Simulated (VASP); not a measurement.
# FeHgO3 (Pm-3m) in VASP: single point with HSE06

Aim: the single point of FeHgO3 with HSE06.

Everything below comes from runs of VASP 6.6.1. Logs are shortened: lines on timing, memory, paths and dates and some standing lists are left out, and cuts for length are marked.

## Step 1: Starting point

Symmetry: Pm-3m, No. 221, cubic system. The conventional cell has a = 3.812 Å, b = 3.812 Å, c = 3.812 Å, α = 90.00°, β = 90.00°, γ = 90.00°. Fe (site symmetry m-3m) is surrounded by 12 O at 2.70 Å. Around Hg (site symmetry m-3m) lie 6 O at 1.91 Å. O (site symmetry 4/mmm) has 2 Hg at 1.91 Å as nearest neighbours.

The cell was built by a generator and needn't be a form met in nature.

## Step 2: Single point, HSE06, collinear spin, typed start

File POSCAR:

```
FeHgO3
1.0
    3.8124367600      0.0000000000      0.0000000000
    0.0000000000      3.8124367600      0.0000000000
    0.0000000000      0.0000000000      3.8124367600
Fe Hg O
1 1 3
Direct
    0.0000000000      0.0000000000      0.0000000000
    0.5000000000      0.5000000000      0.5000000000
    0.0000000000      0.5000000000      0.5000000000
    0.5000000000      0.0000000000      0.5000000000
    0.5000000000      0.5000000000      0.0000000000
```

File INCAR.step1:

```
SYSTEM = FeHgO3
PREC = Accurate
ENCUT = 520
EDIFF = 1E-5
ISMEAR = -1
SIGMA = 0.1
LREAL = .FALSE.
LASPH = .TRUE.
NELM = 150
ALGO = Normal
ISIF = 2
LWAVE = .TRUE.
ISPIN = 2
MAGMOM = 3.77 0 0 0 0
LORBIT = 11
LMAXMIX = 4
NBANDS = 31
GGA = PE
```

File INCAR.step2:

```
SYSTEM = FeHgO3
PREC = Accurate
ENCUT = 520
EDIFF = 1E-7
ISMEAR = -1
SIGMA = 0.1
LREAL = .FALSE.
LASPH = .TRUE.
NELM = 150
ALGO = Normal
ISIF = 2
LWAVE = .FALSE.
LCHARG = .TRUE.
ISPIN = 2
MAGMOM = 3.77 0 0 0 0
LORBIT = 11
LMAXMIX = 4
GGA = PE
LHFCALC = .TRUE.
HFSCREEN = 0.2079
PRECFOCK = Fast
LELF = .TRUE.
LVHAR = .TRUE.
NBANDS = 31
ISTART = 1
```

File KPOINTS:

```
Automatic mesh
0
G
  3 3 3
  0 0 0
```

Potentials or basis: VASP PAW PBE potentials, release 64 (Fe, Hg, O).

Started as:

```sh
$ cat potpaw_PBE.64/Fe/POTCAR potpaw_PBE.64/Hg/POTCAR potpaw_PBE.64/O/POTCAR > POTCAR
$ cp INCAR.step1 INCAR
$ mpirun -np 1 vasp_std > vasp.out
$ cp INCAR.step2 INCAR
$ mpirun -np 1 vasp_std > vasp.out
```

OUTCAR:

```text
SYSTEM = FeHgO3
   PREC = Accurate
   ENCUT = 520
   EDIFF = 1E-7
   ISMEAR = -1
   LREAL = .FALSE.
   LASPH = .TRUE.
   NELM = 150
   ISIF = 2
   ISPIN = 2
   LORBIT = 11
   GGA = PE
   LHFCALC = .TRUE.
   HFSCREEN = 0.2079
   PRECFOCK = Fast
   ISTART = 1

 ion  position               nearest neighbor table
   1  0.000  0.000  0.000-   2 3.30   2 3.30   2 3.30   2 3.30   2 3.30   2 3.30   2 3.30   2 3.30

   2  0.500  0.500  0.500-   3 1.91   4 1.91   5 1.91   5 1.91   4 1.91   3 1.91   1 3.30   1 3.30
                             1 3.30   1 3.30   1 3.30   1 3.30   1 3.30   1 3.30
   3  0.000  0.500  0.500-   2 1.91   2 1.91
   4  0.500  0.000  0.500-   2 1.91   2 1.91
   5  0.500  0.500  0.000-   2 1.91   2 1.91

  LATTYP: Found a simple cubic cell.
 ALAT       =     3.8124367600

  Lattice vectors:

 A1 = (   3.8124367600,   0.0000000000,   0.0000000000)
 A2 = (   0.0000000000,   3.8124367600,   0.0000000000)
 A3 = (   0.0000000000,   0.0000000000,   3.8124367600)

Analysis of symmetry for initial positions (statically):
=====================================================================
 Subroutine PRICEL returns:
 Original cell was already a primitive cell.

 Routine SETGRP: Setting up the symmetry group for a
 simple cubic supercell.

 Subroutine GETGRP returns: Found 48 space group operations
 (whereof 48 operations were pure point group operations)
 out of a pool of 48 trial point group operations.

The static configuration has the point symmetry O_h .

Analysis of symmetry for dynamics (positions and initial velocities):
=====================================================================
 Subroutine PRICEL returns:
 Original cell was already a primitive cell.

 Routine SETGRP: Setting up the symmetry group for a
 simple cubic supercell.

 Subroutine GETGRP returns: Found 48 space group operations
 (whereof 48 operations were pure point group operations)
 out of a pool of 48 trial point group operations.

The dynamic configuration has the point symmetry O_h .

Analysis of structural, dynamic, and magnetic symmetry:
=====================================================================
 Subroutine PRICEL returns:
 Original cell was already a primitive cell.

 Routine SETGRP: Setting up the symmetry group for a
 simple cubic supercell.

 Subroutine GETGRP returns: Found 48 space group operations
 (whereof 48 operations were pure point group operations)
 out of a pool of 48 trial point group operations.

The overall configuration has the point symmetry O_h .

 Subroutine INISYM returns: Found 48 space group operations
 (whereof 48 operations are pure point group operations),
 and found     1 'primitive' translations

----------------------------------------------------------------------------------------

                                     Primitive cell

  volume of cell :      55.4125

  direct lattice vectors                    reciprocal lattice vectors
     3.812436760  0.000000000  0.000000000     0.262299433  0.000000000  0.000000000
     0.000000000  3.812436760  0.000000000     0.000000000  0.262299433  0.000000000
     0.000000000  0.000000000  3.812436760     0.000000000  0.000000000  0.262299433

  length of vectors
     3.812436760  3.812436760  3.812436760     0.262299433  0.262299433  0.262299433

  position of ions in fractional coordinates (direct lattice)
     0.000000000  0.000000000  0.000000000
     0.500000000  0.500000000  0.500000000
     0.000000000  0.500000000  0.500000000
     0.500000000  0.000000000  0.500000000
     0.500000000  0.500000000  0.000000000

  ion indices of the primitive-cell ions
   primitive index   ion index
                 1           1
                 2           2
                 3           3
                 4           4
                 5           5

----------------------------------------------------------------------------------------

 KPOINTS: Automatic mesh

[... 27 lines left out ...]
  0.333333  0.333333  0.333333      8.000000
   k-points           NKPTS =      4   k-points in BZ     NKDIM =     27   number of bands    NBANDS=     31
   number of dos      NEDOS =    301   number of ions     NIONS =      5
   total plane-waves  NPLWV =  21952
   dimension x,y,z NGX =    28 NGY =   28 NGZ =   28
   dimension x,y,z NGXF=    56 NGYF=   56 NGZF=   56
   ions per type =               1   1   3
   NGX,Y,Z   is equivalent  to a cutoff of  12.21, 12.21, 12.21 a.u.
   NGXF,Y,Z  is equivalent  to a cutoff of  24.42, 24.42, 24.42 a.u.
 SYSTEM =  FeHgO3
   PREC   = accura    normal or accurate (medium, high low for compatibility)
   ISTART =      1    job   : 0-new  1-cont  2-samecut
   ICHARG =      0    charge: 1-file 2-atom 10-const
   ISPIN  =      2    spin polarized calculation?
   LNONCOLLINEAR =      F non collinear calculations
   LSORBIT =      F    spin-orbit coupling
   LASPH  =      T    aspherical Exc in radial PAW
   ENCUT  =  520.0 eV  38.22 Ry    6.18 a.u.   7.09  7.09  7.09*2*pi/ulx,y,z
   NELM   =    150;   NELMIN=  2; NELMDL=  0     # of ELM steps
   EDIFF  = 0.1E-06   stopping-criterion for ELM
   LREAL  =      F    real-space projection
   EDIFFG = 0.1E-05   stopping-criterion for IOM
   NSW    =      0    number of steps for IOM
   IBRION =     -1    ionic relax: 0-MD 1-quasi-New 2-CG
   NFREE  =      0    steps in history (QN), initial steepest desc. (CG)
   ISIF   =      2    stress and relaxation
   ISYM   =      3    0-nonsym 1-usesym 2-fastsym
   POTIM  = 0.5000    time-step for ionic-motion
   TEBEG  =    0.0;   TEEND  =   0.0 temperature during run
   PSTRESS=    0.0 pullay stress
   NELECT =      38.0000    total number of electrons
   NUPDOWN=      -1.0000    fix difference up-down
   EMIN   =  10.00;   EMAX   =-10.00  energy-range for DOS
   EFERMI =   0.00;   METHOD = LEGACY
   ISMEAR =    -1;   SIGMA  =   0.10  broadening in eV -4-tet -1-fermi 0-gaus
   EFERMI_NEDOS =   21; number of points for ismear=-14 and -15
   IALGO  =     38    algorithm
   IMIX   =      1    mixing-type and parameters
     AMIX     =   0.40;   BMIX     =  1.00
     AMIX_MAG =   1.60;   BMIX_MAG =  1.00
  volume/ion in A,a.u.               =      11.08        74.79
  Fermi-wavevector in a.u.,A,eV,Ry     =   1.443666  2.728133 28.356873  2.084171
  Thomas-Fermi vector in A             =   2.562048
   LORBIT       =     11    0 simple, 1 ext, 2 COOP (PROOUT), +10 PAW based schemes
   GGA     = PE    functional components
   LHFCALC =     T    Hartree Fock is set to
   PRECFOCK=fast      Normal, Fast or Accurate (Low or Medium for compatibility)
   ENCUT4O =  -1.0   cutoff for four orbital integrals eV
   NKREDX  =     1    reduce k-point grid by
   NKREDY  =     1    reduce k-point grid by
   NKREDZ  =     1    reduce k-point grid by
   AEXX    =    0.2500 exact exchange contribution
   HFSCREEN=    0.2079 screening length (either q_TF or 0.3 A-1)
   HFSCREENC=   0.2079 screening length for correlation (either q_TF or 0.3 A-1)
   ENCUTFOCK=  -1.0 apply spherical cutoff to Coloumb kernel
   IVDW    =     0    specifies the selected vdW correction
   LEPSILON=     F    determine dielectric tensor
   LRPA    =     F    only Hartree local field effects (RPA)
 spin polarized calculation
  energy-cutoff  :      520.00
  volume of cell :       55.41
 maximum number of plane-waves:      1506
  NGX = 16; NGY = 16; NGZ = 16

 number of electron      37.9999961 magnetization       3.9269117

 Free energy of the ion-electron system (eV)
  ---------------------------------------------------
  ext. energy  EPLUGINS =         0.00000000
  ---------------------------------------------------
  free energy    TOTEN  =       -28.74297633 eV

  energy without entropy =      -28.72743562  energy(sigma->0) =      -28.73520597

 E-fermi :   4.4257     XC(G=0):  -9.5473

 val. band max:        3.8841643665   @ k =   0.0000   0.0000   0.0000
 cond. band min:       4.6722620524   @ k =   0.3333   0.0000   0.0000
 fundamental gap:      0.7880976859
 Fermi energy:         4.4256903350

 spin component 1

 k-point     1 :       0.0000    0.0000    0.0000
  band No.  band energies     occupation
      1     -18.8636      1.00000
      2     -17.5077      1.00000
      3     -17.5032      1.00000
      4      -4.9571      1.00000
      5      -4.9537      1.00000
      6      -4.9536      1.00000
[... 125 lines left out ...]
     30      19.3327      0.00000
     31      21.7901      0.00000
 Fermi energy:         4.4256903350

 spin component 2

 k-point     1 :       0.0000    0.0000    0.0000
  band No.  band energies     occupation
      1     -18.7605      1.00000
      2     -17.4030      1.00000
      3     -17.3926      1.00000
      4      -4.9239      1.00000
      5      -4.9207      1.00000
      6      -4.9206      1.00000
[... 125 lines left out ...]
     30      19.4427      0.00000
     31      22.2191      0.00000

------------------------ aborting loop because EDIFF is reached ----------------------------------------

  FORCE on cell =-STRESS in cart. coord.  units (eV):
  Direction    XX          YY          ZZ          XY          YZ          ZX
  --------------------------------------------------------------------------------------
  -------------------------------------------------------------------------------------
  Total       15.9832505     15.9832505     15.9832505     -0.0000000      0.0000000     -0.0000000
  in kB      462.1338093    462.1338093    462.1338093     -0.0000000      0.0000000     -0.0000000
  external PRESSURE =     462.1338093 kB  Pullay stress =       0.0000000 kB

 VOLUME and BASIS-vectors are now :
 -----------------------------------------------------------------------------
  energy-cutoff  :      520.00
  volume of cell :       55.41
      direct lattice vectors                 reciprocal lattice vectors
     3.812436760  0.000000000  0.000000000     0.262299433  0.000000000  0.000000000
     0.000000000  3.812436760  0.000000000     0.000000000  0.262299433  0.000000000
     0.000000000  0.000000000  3.812436760     0.000000000  0.000000000  0.262299433

 POSITION                                       TOTAL-FORCE (eV/Angst)
 -----------------------------------------------------------------------------------
      0.00000      0.00000      0.00000         0.000000      0.000000      0.000000
      1.90622      1.90622      1.90622         0.000000      0.000000      0.000000
      0.00000      1.90622      1.90622         0.000000      0.000000      0.000000
      1.90622      0.00000      1.90622         0.000000      0.000000      0.000000
      1.90622      1.90622      0.00000         0.000000      0.000000      0.000000
 -----------------------------------------------------------------------------------
    total drift:                                0.000002     -0.000011      0.000004

  FREE ENERGIE OF THE ION-ELECTRON SYSTEM (eV)
  ---------------------------------------------------
  free  energy   TOTEN  =       -28.7429763260 eV

  energy  without entropy=      -28.7274356197  energy(sigma->0) =      -28.73520597

 total charge

# of ion       s       p       d       tot
------------------------------------------
    1        0.147   0.125   5.958   6.229
    2        0.798   1.001   9.425  11.224
    3        1.601   3.471   0.000   5.073
    4        1.601   3.471   0.000   5.073
    5        1.601   3.471   0.000   5.073
--------------------------------------------------
tot          5.749  11.539  15.383  32.671

 magnetization (x)

# of ion       s       p       d       tot
------------------------------------------
    1        0.018   0.009   3.651   3.677
    2       -0.001  -0.003   0.003  -0.001
    3        0.003   0.047   0.000   0.049
    4        0.003   0.047   0.000   0.049
    5        0.003   0.047   0.000   0.049
--------------------------------------------------
tot          0.024   0.146   3.653   3.824
```

Run time: 29 min. Hardware: 1 thread of Intel Xeon Platinum 8375C at 2.90GHz (Ice Lake), shared host; peak memory 0.29 GiB.

What came out:

* Free energy: -28.7430 eV
* Pressure: 46.2 GPa
* Band gap on the k mesh: none (metal or under the smearing width)
* Net moment: 3.93 μB per cell
* Site moments: Fe +3.68; Hg -0.00; O +0.05 μB
* Valence electrons inside the program's atomic spheres: Fe 6.23; Hg 11.22; O 5.07

Levels at points of the mesh, in eV from the Fermi level:
Spin up:
| k point | band 18 | band 19 | band 20 | band 21 | band 22 | band 23 | band 24 | band 25 |
| --- | --- | --- | --- | --- | --- | --- | --- | --- |
| (0.00, 0.00, 0.00) | -4.02 | -4.01 | -3.61 | -3.61 | -3.60 | 0.43 | 6.98 | 11.10 |
Spin down:
| k point | band 14 | band 15 | band 16 | band 17 | band 18 | band 19 | band 20 | band 21 |
| --- | --- | --- | --- | --- | --- | --- | --- | --- |
| (0.00, 0.00, 0.00) | -3.82 | -3.47 | -3.46 | -3.46 | -1.45 | -0.54 | 1.28 | 2.30 |

Caveat: the k mesh is coarse (spacing up to 0.55 Å⁻¹), so the values aren't converged, least of all with exact exchange; the pressure on the cell as given is tens of GPa; the PAW data sets were made with another functional, which shifts forces and pressure a little; a cell with one magnetic atom can't hold antiferromagnetic order, which such compounds often take. Spin-orbit coupling is left out, which matters for the levels of Hg.
